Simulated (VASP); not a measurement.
OSZICAR of a VASP run on LiIrF₆ (space group R-3):

File OSZICAR:
```
       N       E                     dE             d eps       ncg     rms          rms(c)
DAV:   1     0.463850732255E+03    0.46385E+03   -0.26192E+04  3896   0.139E+03
DAV:   2    -0.103453136061E+02   -0.47420E+03   -0.46587E+03  4520   0.403E+02
DAV:   3    -0.445248954593E+02   -0.34180E+02   -0.33819E+02  4544   0.114E+02
DAV:   4    -0.469150097894E+02   -0.23901E+01   -0.23861E+01  7048   0.207E+01
DAV:   5    -0.469593016974E+02   -0.44292E-01   -0.44289E-01  4744   0.232E+00    0.504E+01
DAV:   6    -0.389815472923E+02    0.79778E+01   -0.28940E+01  5176   0.482E+01    0.274E+01
DAV:   7    -0.385568019190E+02    0.42475E+00   -0.38361E+00  5352   0.200E+01    0.162E+01
DAV:   8    -0.384563647098E+02    0.10044E+00   -0.61767E-01  5816   0.932E+00    0.179E+00
DAV:   9    -0.384267056876E+02    0.29659E-01   -0.58157E-02  4808   0.256E+00    0.591E-01
DAV:  10    -0.384173110906E+02    0.93946E-02   -0.30658E-02  5160   0.198E+00    0.325E-01
DAV:  11    -0.384172292392E+02    0.81851E-04   -0.32794E-03  5096   0.546E-01    0.521E-02
DAV:  12    -0.384172881148E+02   -0.58876E-04   -0.19588E-04  4912   0.916E-02    0.120E-02
DAV:  13    -0.384172883949E+02   -0.28017E-06   -0.16539E-05  5456   0.307E-02    0.145E-02
DAV:  14    -0.384172893878E+02   -0.99288E-06   -0.86100E-07  3264   0.799E-03
   1 F= -.38417289E+02 E0= -.38252637E+02  d E =-.329304E+00
```

Task: Which electronic solver shows in the log?

Result: It is blocked Davidson (ALGO = Normal, or the opening steps of other solvers). The INCAR had ALGO = Normal.

Task: Can the final energy be trusted as converged?

Result: The run converged. It stopped with EDIFF = 1E-6, NELM = 100 (PBEsol GGA, plane waves, VASP's PBE PAW potentials (set 64)).

The structure comes from a measured LiIrF6 entry of the Crystallography Open Database, whose conditions weren't checked. The cell was not relaxed at this level. The run had neither spin polarisation nor spin–orbit coupling, though Ir⁵⁺ has an open 5d shell, so the energy is converged for that state only, which need not be the ground state. The run is one of a series of settings (KPOINTS 7×7×7 Γ-centred mesh against the base run), some of them coarse on purpose.
